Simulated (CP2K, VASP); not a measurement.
Input for VASP

POSCAR:
```
TiPbO3
1.0
  3.9690500000   0.0000000000   0.0000000000
  0.0000000000   3.9690500000   0.0000000000
  0.0000000000   0.0000000000   3.9690500000
Ti Pb O
1 1 3
Cart
  1.9845250000   1.9845250000   1.9845250000
  0.0000000000   0.0000000000   0.0000000000
  1.9845250000   0.0000000000   1.9845250000
  0.0000000000   1.9845250000   1.9845250000
  1.9845250000   1.9845250000   0.0000000000
```

File KPOINTS:
```
Automatic
0
gamma
  2 2 2
```

INCAR:
```
! general
SYSTEM  = TiPbO3
PREC    = Accurate
ENCUT   = 400
LREAL   = .FALSE.
LASPH   = .TRUE.

! electronic loop
EDIFF   = 1E-6
NELM    = 100
ALGO    = Normal
LMAXMIX = 4

! smearing
ISMEAR  = 0
SIGMA   = 0.01

! functional
GGA     = PE

! ions
ISIF    = 2

! output
LWAVE   = .FALSE.
LCHARG  = .FALSE.
```

POTCAR, in this order: Ti_sv Pb_d O (PBE.64 set). Program: vasp_std.

**Question.** Write an input for CP2K that does the same calculation.

**Answer.** One input that does it (PBE, GPW, DZVP-MOLOPT-SR-GTH basis, GTH-PBE potentials (GTH_POTENTIALS)):
```
&GLOBAL
  PROJECT scf
  RUN_TYPE ENERGY_FORCE
  PRINT_LEVEL MEDIUM
&END GLOBAL
&FORCE_EVAL
  METHOD Quickstep
  STRESS_TENSOR ANALYTICAL
  &DFT
    BASIS_SET_FILE_NAME BASIS_MOLOPT
    POTENTIAL_FILE_NAME GTH_POTENTIALS
    &QS
      METHOD GPW
      EPS_DEFAULT 1E-10
    &END QS
    &MGRID
      CUTOFF 600
      REL_CUTOFF 40
      NGRIDS 5
    &END MGRID
    &SCF
      SCF_GUESS ATOMIC
      EPS_SCF 1E-7
      MAX_SCF 100
      ADDED_MOS 7
      &DIAGONALIZATION
        ALGORITHM STANDARD
      &END DIAGONALIZATION
      &MIXING
        METHOD BROYDEN_MIXING
        ALPHA 0.4
        NBUFFER 8
        BETA 1
      &END MIXING
    &END SCF
    &KPOINTS
      SCHEME MONKHORST-PACK 2 2 2
      GAMMA_CENTERED T
    &END KPOINTS
    &XC
      &XC_FUNCTIONAL PBE
      &END XC_FUNCTIONAL
    &END XC
    &PRINT
      &MO
        EIGENVALUES T
        OCCUPATION_NUMBERS T
        NDIGITS 8
        FILENAME mo
        &EACH
          QS_SCF 0
        &END EACH
        ADD_LAST NUMERIC
      &END MO
      &MULLIKEN ON
      &END MULLIKEN
    &END PRINT
  &END DFT
  &SUBSYS
    &CELL
      A 3.96905000 0.00000000 0.00000000
      B 0.00000000 3.96905000 0.00000000
      C 0.00000000 0.00000000 3.96905000
      PERIODIC XYZ
    &END CELL
    &COORD
      SCALED
      Ti       0.50000000     0.50000000     0.50000000
      Pb       0.00000000     0.00000000     0.00000000
      O        0.50000000     0.00000000     0.50000000
      O        0.00000000     0.50000000     0.50000000
      O        0.50000000     0.50000000     0.00000000
    &END COORD
    &KIND Ti
      BASIS_SET DZVP-MOLOPT-SR-GTH-q12
      POTENTIAL GTH-PBE-q12
    &END KIND
    &KIND Pb
      BASIS_SET DZVP-MOLOPT-SR-GTH-q4
      POTENTIAL GTH-PBE-q4
    &END KIND
    &KIND O
      BASIS_SET DZVP-MOLOPT-SR-GTH-q6
      POTENTIAL GTH-PBE-q6
    &END KIND
  &END SUBSYS
  &PRINT
    &FORCES ON
    &END FORCES
    &STRESS_TENSOR ON
    &END STRESS_TENSOR
  &END PRINT
&END FORCE_EVAL
```
Both are inputs of real runs that ended normally. What can't carry over is the choice of potentials or basis and its cut-off, and each code's defaults.

Fixed occupations appear in VASP as a very narrow Gaussian smearing.

The structure comes from a computed database's TiPbO3 entry (Pm-3m); how it stands against other phases isn't given here. The cell was not relaxed at this level, and it may have been scaled.
